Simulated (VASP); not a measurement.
These are r2SCAN meta-GGA, VASP's PBE PAW potentials (set 64) (plane waves; VASP) values and carry that method's errors.

Gaps are without spin-orbit coupling.

```
Item                                                  Result
---------------------------------------------  -------------
volume per atom                                10.59 Å³/atom
band gap (over mesh and band path)                   2.92 eV
smallest direct gap (over mesh and band path)        2.95 eV
```

Question: Which relaxed crystal gives these values?
A) Ga2O3, C2/m (12)
B) AlN, P6_3mc (186)
C) BaMg2P2, P-3m1 (164)
D) PbIF, P4/nmm (129)

Answer: A, Ga2O3, C2/m (12)
